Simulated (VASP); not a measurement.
Calculation: PBE GGA, VASP's PBE PAW potentials (set 64) (plane waves; VASP).

A VASP calculation is set up with these files.

**POSCAR**
```
CoPdO2
1
    1.4316900000     0.8265870000     5.9577700000
   -1.4316900000     0.8265870000     5.9577700000
    0.0000000000    -1.6531730000     5.9577700000
Co Pd O
1 1 2
Direct
  0.4933270000   0.4939500000   0.5103970000
  0.0039270000  -0.0073670000   0.0045160000
  0.8966710000   0.8812720000   0.8855850000
  0.1060740000   0.1321450000   0.0995030000
```

KPOINTS:
```
K-points
0
gamma
 6 6 6
0 0 0
```

### INCAR
```
ALGO=Normal
EDIFF=1E-6
ENCUT=400
GGA=PE
ISIF=2
ISMEAR=-1
ISPIN=2
LASPH=.TRUE.
LCHARG=.FALSE.
LMAXMIX=4
LORBIT=11
LREAL=.FALSE.
LWAVE=.FALSE.
NELM=100
PREC=Accurate
SIGMA=0.05
SYSTEM=CoPdO2
```

POTCAR, in this order: Co Pd O (PBE.64 set). Program: vasp_std. The INCAR's line for the spin-polarised start is left out here.

The run wrote:

File OUTCAR:
```
 ion  position               nearest neighbor table
   1  0.493  0.494  0.510-   4 1.86   3 1.89   4 1.91   3 1.93   3 1.95   4 1.96
   2  0.004  0.993  0.005-   4 2.01   3 2.01
   3  0.897  0.881  0.886-   1 1.89   1 1.93   1 1.95   2 2.01
   4  0.106  0.132  0.100-   1 1.86   1 1.91   1 1.96   2 2.01
  LATTYP: Found a trigonal (rhomboedric) cell.
 ALAT       =     6.1828800488
 COS(alpha) =     0.8927625715
 Subroutine PRICEL returns:
 Original cell was already a primitive cell.
 Subroutine GETGRP returns: Found  1 space group operations
The static configuration has the point symmetry C_1 .
The dynamic configuration has the point symmetry C_1 .
The overall configuration has the point symmetry C_1 .
 Subroutine INISYM returns: Found  1 space group operations
 Subroutine IBZKPT returns following result:
 Found    112 irreducible k-points:

 Following reciprocal coordinates:
            Coordinates               Weight
  0.000000  0.000000  0.000000      1.000000
  0.166667  0.000000 -0.000000      2.000000
  0.000000  0.166667 -0.000000      2.000000
 -0.000000 -0.000000  0.166667      2.000000
  0.333333 -0.000000 -0.000000      2.000000
 -0.000000  0.333333 -0.000000      2.000000
 -0.000000 -0.000000  0.333333      2.000000
  0.500000 -0.000000 -0.000000      1.000000
 -0.000000  0.500000 -0.000000      1.000000
  0.000000  0.000000  0.500000      1.000000
  0.166667  0.166667 -0.000000      2.000000
 -0.166667 -0.000000 -0.166667      2.000000
  0.000000  0.166667  0.166667      2.000000
  0.333333  0.166667 -0.000000      2.000000
 -0.333333  0.000000 -0.166667      2.000000
 -0.000000  0.333333  0.166667      2.000000
 -0.166667 -0.333333  0.000000      2.000000
  0.166667 -0.000000  0.333333      2.000000
  0.000000 -0.166667 -0.333333      2.000000
  0.500000  0.166667 -0.000000      2.000000
...
```

### OSZICAR
```
       N       E                     dE             d eps       ncg     rms          rms(c)
DAV:   1     0.223937627800E+03    0.22394E+03   -0.13308E+04  9424   0.134E+03
DAV:   2    -0.121535389527E+02   -0.23609E+03   -0.21425E+03 10204   0.340E+02
DAV:   3    -0.309439760611E+02   -0.18790E+02   -0.18326E+02 10947   0.112E+02
DAV:   4    -0.312789802895E+02   -0.33500E+00   -0.33449E+00 10673   0.156E+01
DAV:   5    -0.312880948686E+02   -0.91146E-02   -0.91139E-02 11690   0.253E+00    0.313E+01
DAV:   6    -0.556323023577E+02   -0.24344E+02   -0.26656E+02 12474   0.183E+02    0.761E+01
DAV:   7    -0.301412832252E+02    0.25491E+02   -0.26038E+01 12645   0.911E+01    0.288E+01
DAV:   8    -0.258027491477E+02    0.43385E+01   -0.19314E+01 14207   0.109E+02    0.130E+01
DAV:   9    -0.256917565454E+02    0.11099E+00   -0.53804E+00 12418   0.210E+01    0.956E+00
DAV:  10    -0.256308667638E+02    0.60890E-01   -0.20845E-01 12490   0.602E+00    0.779E+00
DAV:  11    -0.255137814653E+02    0.11709E+00   -0.88444E-01 12954   0.162E+01    0.427E+00
DAV:  12    -0.255954069602E+02   -0.81625E-01   -0.16564E-01 12154   0.616E+00    0.214E+00
DAV:  13    -0.256087332826E+02   -0.13326E-01   -0.17158E-02 12822   0.200E+00    0.941E-01
DAV:  14    -0.256109471339E+02   -0.22139E-02   -0.35169E-03 13541   0.951E-01    0.377E-01
DAV:  15    -0.256116606097E+02   -0.71348E-03   -0.14714E-03 14009   0.659E-01    0.170E-01
DAV:  16    -0.256115445298E+02    0.11608E-03   -0.42031E-04 14134   0.307E-01    0.155E-01
DAV:  17    -0.256116247653E+02   -0.80235E-04   -0.13068E-04 13212   0.194E-01    0.478E-02
DAV:  18    -0.256116361450E+02   -0.11380E-04   -0.15942E-05 12801   0.670E-02    0.192E-02
DAV:  19    -0.256116357046E+02    0.44039E-06   -0.35035E-06  8146   0.311E-02
   1 F= -.25611636E+02 E0= -.25607507E+02  d E =-.825822E-02  mag=    -0.0003
```

**OUTCAR**
```
------------------------ aborting loop because EDIFF is reached ----------------------------------------
  FORCE on cell =-STRESS in cart. coord.  units (eV):
  Direction    XX          YY          ZZ          XY          YZ          ZX
  --------------------------------------------------------------------------------------
  Total       -1.8199905     -1.4699987     -1.4971441      0.2824385      0.3016018     -0.5251479
  in kB      -68.9298486    -55.6743512    -56.7024494     10.6970012     11.4227901    -19.8893170
  external PRESSURE =     -60.4355498 kB  Pullay stress =       0.0000000 kB
  volume of cell :       42.30
      direct lattice vectors                 reciprocal lattice vectors
     1.431690000  0.826587000  5.957770000     0.349237614  0.201632416  0.055949334
    -1.431690000  0.826587000  5.957770000    -0.349237614  0.201632416  0.055949334
     0.000000000 -1.653173000  5.957770000     0.000000000 -0.403264832  0.055949368
 POSITION                                       TOTAL-FORCE (eV/Angst)
 -----------------------------------------------------------------------------------
     -0.00089     -0.02770      8.92280        -0.163877      1.186270      0.512349
     -1.41552      0.81628      5.96418        -0.124809      0.218902     -0.096893
      0.02205      0.00560     15.86869        -0.216108     -0.488533     -0.282236
     -0.03733      0.03241      2.01207         0.504794     -0.916639     -0.133220
 -----------------------------------------------------------------------------------
    total drift:                                0.000046      0.000050      0.000922
  FREE ENERGIE OF THE ION-ELECTRON SYSTEM (eV)
  ---------------------------------------------------
  free  energy   TOTEN  =       -25.6116357046 eV

  energy  without entropy=      -25.6033774816  energy(sigma->0) =      -25.60750659

 total charge

# of ion       s       p       d       tot
------------------------------------------
    1        0.420   0.634   7.303   8.357
    2        0.472   0.451   8.430   9.352
    3        1.585   3.438   0.000   5.023
    4        1.585   3.448   0.000   5.033
--------------------------------------------------
tot          4.061   7.971  15.732  27.765

 magnetization (x)

# of ion       s       p       d       tot
------------------------------------------
    1        0.000   0.000   0.000   0.000
    2        0.000   0.000  -0.000  -0.000
    3       -0.000  -0.000   0.000  -0.000
    4       -0.000  -0.000   0.000  -0.000
--------------------------------------------------
tot          0.000  -0.000   0.000   0.000
```
(Selected blocks of OUTCAR.)

At this cut-off the stress carries a Pulay error, which pulls relaxed volumes low. The run has a spin-polarised start. Only Co was given a starting moment (3 μB; Pd and O started at zero), and the run ended non-magnetic. Other spin orders were not tried in this run.

The structure comes from a computed database's CoPdO2 entry; how it stands against other phases isn't given here. The cell was not relaxed at this level, atoms are displaced from their ideal sites. The k-mesh is coarse (spacing up to 0.43 per Å, 2π included), so the numbers may not be converged in it.
